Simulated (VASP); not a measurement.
VASP input:

**INCAR**
```
SYSTEM = NiSb
PREC = Accurate
ENCUT = 400
EDIFF = 1E-6
NELM = 100
ALGO = Normal
LREAL = .FALSE.
LASPH = .TRUE.
ISMEAR = 1
SIGMA = 0.1
LMAXMIX = 4
LWAVE = .FALSE.
LCHARG = .FALSE.
ISIF = 2
METAGGA = R2SCAN
LEPSILON = .TRUE.
```

### KPOINTS
```
Automatic mesh
0
Gamma
7 7 5
0 0 0
```

### POSCAR
```
NiSb
1
    1.9650000000    -3.4034800000     0.0000000000
    1.9650000000     3.4034800000     0.0000000000
    0.0000000000     0.0000000000     5.1300000000
Ni Sb
2 2
Direct
  0.0000000000   0.0000000000   0.5000000000
  0.0000000000   0.0000000000   0.0000000000
  0.3333330000   0.6666670000   0.2500000000
  0.6666670000   0.3333330000   0.7500000000
```

POTCAR, in this order: Ni Sb (PBE.64 set). Program: vasp_std.

Output of the run:

**standard output**
```
 POSCAR found type information on POSCAR NiSb
 POSCAR found :  2 types and       4 ions
 Reading from existing POTCAR
 Reading from existing POTCAR

 -----------------------------------------------------------------------------
|                                                                             |
|               ----> ADVICE to this user running VASP <----                  |
|                                                                             |
|     You enforced a specific xc type in the INCAR file but a different       |
|     type was found in the POTCAR file.                                      |
|     I HOPE YOU KNOW WHAT YOU ARE DOING!                                     |
|                                                                             |
 -----------------------------------------------------------------------------

 LDA part: xc-table for (None), standard interpolation
 POSCAR, INCAR and KPOINTS ok, starting setup
 WAVECAR not read
 entering main loop
       N       E                     dE             d eps       ncg     rms          rms(c)
DAV:   1     0.994131547641E+02    0.99413E+02   -0.11043E+04   912   0.138E+03
DAV:   2    -0.726176328899E+02   -0.17203E+03   -0.16751E+03   924   0.307E+02
DAV:   3    -0.809540204847E+02   -0.83364E+01   -0.80919E+01  1042   0.847E+01
DAV:   4    -0.811679599641E+02   -0.21394E+00   -0.21301E+00  1051   0.128E+01
DAV:   5    -0.811752590366E+02   -0.72991E-02   -0.72977E-02  1065   0.254E+00    0.128E+01
DAV:   6    -0.800410947055E+02    0.11342E+01   -0.36096E+01   986   0.113E+02    0.170E+01
DAV:   7    -0.762752483108E+02    0.37658E+01   -0.10563E+01   990   0.714E+01    0.411E+00
DAV:   8    -0.764316629161E+02   -0.15641E+00   -0.17684E+00  1292   0.155E+01    0.305E+00
DAV:   9    -0.763638182608E+02    0.67845E-01   -0.23212E-01  1043   0.883E+00    0.716E-01
DAV:  10    -0.763639873572E+02   -0.16910E-03   -0.13996E-02  1311   0.111E+00    0.390E-01
DAV:  11    -0.763637763454E+02    0.21101E-03   -0.21003E-03  1341   0.671E-01    0.930E-02
DAV:  12    -0.763637465353E+02    0.29810E-04   -0.71902E-04  1220   0.458E-01    0.573E-02
DAV:  13    -0.763637330327E+02    0.13503E-04   -0.68405E-05  1048   0.111E-01    0.188E-02
DAV:  14    -0.763637298717E+02    0.31610E-05   -0.54323E-06  1039   0.316E-02    0.844E-03
DAV:  15    -0.763637276970E+02    0.21746E-05   -0.19642E-06   590   0.267E-02    0.963E-04
DAV:  16    -0.763637278082E+02   -0.11116E-06   -0.63180E-07   480   0.588E-03
   1 F= -.76363728E+02 E0= -.76364500E+02  d E =0.231553E-02

 -----------------------------------------------------------------------------
|                                                                             |
|     EEEEEEE  RRRRRR   RRRRRR   OOOOOOO  RRRRRR      ###     ###     ###     |
|     E        R     R  R     R  O     O  R     R     ###     ###     ###     |
|     E        R     R  R     R  O     O  R     R     ###     ###     ###     |
|     EEEEE    RRRRRR   RRRRRR   O     O  RRRRRR       #       #       #      |
|     E        R   R    R   R    O     O  R   R                               |
|     E        R    R   R    R   O     O  R    R      ###     ###     ###     |
|     EEEEEEE  R     R  R     R  OOOOOOO  R     R     ###     ###     ###     |
|                                                                             |
|     You have switched on METAGGA and linear-response routines. This         |
|     combination is currently not supported. If you have selected            |
|     LEPSILON=.TRUE., you can try using LCALCEPS=.TRUE. instead. In all      |
|     other cases, VASP will stop. SOOO sorry...                              |
|                                                                             |
|       ---->  I REFUSE TO CONTINUE WITH THIS SICK JOB ... BYE!!! <----       |
|                                                                             |
 -----------------------------------------------------------------------------
```

Task: Read input and log: which fault does this run have?
A) LEPSILON was set with a meta-GGA
B) ICHARG = 11 asks for a fixed density, but there is no CHGCAR
C) ENCUT is too low for a cell relaxation, so Pulay stress biases the volume
D) the lattice vectors carry noise near SYMPREC

Result: A, LEPSILON was set with a meta-GGA. VASP stops with an error: You have switched on METAGGA and linear-response routines. This combination is currently not supported. If you have selected LEPSILON=.TRUE., you can try using LCALCEPS=.TRUE. instead. In all other cases, VASP will stop. SOOO sorry... ----> I REFUSE TO CONTINUE WITH THIS SICK JOB ... BYE!!! <----

For an insulator, the way out is a GGA with LEPSILON, or finite fields (LCALCEPS) with the meta-GGA. NiSb is a metal here, so it has no finite static electronic dielectric constant to compute, and LEPSILON should be dropped. The plain static run on this cell, without LEPSILON (PBE GGA, plane waves, VASP's PBE PAW potentials (set 64)) converges, and its OSZICAR ends with
```
   1 F= -.20297411E+02 E0= -.20298115E+02  d E =0.211102E-02
```

The compound is NiSb in the NiAs type structure. The cell was not relaxed at this level. The run is not spin-polarised, so no magnetic state was tried.
